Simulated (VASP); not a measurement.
Computed with PBEsol GGA, VASP's PBE PAW potentials (set 64) (plane waves; VASP).

A VASP calculation is set up with these files.

**POSCAR**
```
CdS
1
    2.0629527340    -3.5731387790     0.0000000000
    2.0629527340     3.5731387790    -0.0000000000
    0.0000000000     0.0000000000     6.7034207672
Cd S
2 2
Direct
  0.6666670000   0.3333330000   0.5000177328
  0.3333330000   0.6666670000   0.0000177328
  0.6666670000   0.3333330000   0.8769822672
  0.3333330000   0.6666670000   0.3769822672
```

**INCAR**
```
ALGO=Normal
DIPOL=0.123 0.137 0.151
EDIFF=1E-7
ENCUT=400
GGA=PS
ISIF=2
ISMEAR=0
LASPH=.True.
LCALCPOL=.True.
LCHARG=.False.
LMAXMIX=4
LREAL=.False.
LWAVE=.False.
NELM=100
PREC=Accurate
SIGMA=0.01
SYSTEM=CdS
```

KPOINTS:
```
Automatic mesh
0
Gamma
7 7 4
0 0 0
```

POTCAR, in this order: Cd S (PBE.64 set). Program: vasp_std.

The resulting files:

### OSZICAR
```
       N       E                     dE             d eps       ncg     rms          rms(c)
DAV:   1     0.215829202894E+03    0.21583E+03   -0.15533E+04  1056   0.123E+03
DAV:   2    -0.259985293421E+01   -0.21843E+03   -0.21430E+03  1182   0.329E+02
DAV:   3    -0.144956360890E+02   -0.11896E+02   -0.11857E+02  1260   0.782E+01
DAV:   4    -0.146242896995E+02   -0.12865E+00   -0.12861E+00  1240   0.809E+00
DAV:   5    -0.146265372034E+02   -0.22475E-02   -0.22474E-02  1272   0.103E+00    0.116E+01
DAV:   6    -0.136589263366E+02    0.96761E+00   -0.24032E+00  1390   0.177E+01    0.899E+00
DAV:   7    -0.136397671177E+02    0.19159E-01   -0.80973E-01  1242   0.539E+00    0.377E+00
DAV:   8    -0.136311172967E+02    0.86498E-02   -0.13592E-01  1274   0.404E+00    0.563E-01
DAV:   9    -0.136291557297E+02    0.19616E-02   -0.23780E-02  1316   0.208E+00    0.168E-01
DAV:  10    -0.136290566735E+02    0.99056E-04   -0.16524E-03  1286   0.479E-01    0.897E-02
DAV:  11    -0.136290773537E+02   -0.20680E-04   -0.11560E-04  1224   0.766E-02    0.886E-02
DAV:  12    -0.136290923174E+02   -0.14964E-04   -0.27888E-05  1248   0.252E-02    0.552E-02
DAV:  13    -0.136291486847E+02   -0.56367E-04   -0.61929E-05  1104   0.454E-02    0.576E-02
DAV:  14    -0.136291453819E+02    0.33028E-05   -0.36197E-06  1362   0.196E-02    0.397E-02
DAV:  15    -0.136291416800E+02    0.37019E-05   -0.14031E-05  1140   0.183E-02    0.201E-02
DAV:  16    -0.136291419650E+02   -0.28498E-06   -0.66799E-07  1152   0.749E-03    0.125E-02
DAV:  17    -0.136291420274E+02   -0.62397E-07   -0.73923E-08   768   0.196E-03
   1 F= -.13629142E+02 E0= -.13629142E+02  d E =-.116482E-35
```

OUTCAR:
```
------------------------ aborting loop because EDIFF is reached ----------------------------------------
  FORCE on cell =-STRESS in cart. coord.  units (eV):
  Direction    XX          YY          ZZ          XY          YZ          ZX
  --------------------------------------------------------------------------------------
  Total       -0.0027600     -0.0027600      0.0289166      0.0000000      0.0000000      0.0000000
  in kB       -0.0447457     -0.0447457      0.4688048      0.0000000      0.0000000      0.0000000
  external PRESSURE =       0.1264378 kB  Pullay stress =       0.0000000 kB
  volume of cell :       98.82
      direct lattice vectors                 reciprocal lattice vectors
     2.062952734 -3.573138779  0.000000000     0.242371040 -0.139932992  0.000000000
     2.062952734  3.573138779  0.000000000     0.242371040  0.139932992  0.000000000
     0.000000000  0.000000000  6.703420767     0.000000000  0.000000000  0.149177567
 POSITION                                       TOTAL-FORCE (eV/Angst)
 -----------------------------------------------------------------------------------
      2.06295     -1.19105      3.35183         0.000000      0.000000      0.003951
      2.06295      1.19105      0.00012        -0.000000     -0.000000      0.003951
      2.06295     -1.19105      5.87878        -0.000000      0.000000     -0.003951
      2.06295      1.19105      2.52707        -0.000000      0.000000     -0.003951
 -----------------------------------------------------------------------------------
    total drift:                                0.000000      0.001691     -0.000171
  FREE ENERGIE OF THE ION-ELECTRON SYSTEM (eV)
  ---------------------------------------------------
  free  energy   TOTEN  =       -13.6291420274 eV

  energy  without entropy=      -13.6291420274  energy(sigma->0) =      -13.62914203

            Ionic dipole moment: p[ion]=(   -19.30924    -1.80086    13.99817 ) |e| Angst

 Total electronic dipole moment: p[elc]=(    -0.00001     0.00001     6.47031 ) |e| Angst
```
(Selected blocks of OUTCAR.)

The compound is CdS in the wurtzite structure. It was relaxed first.
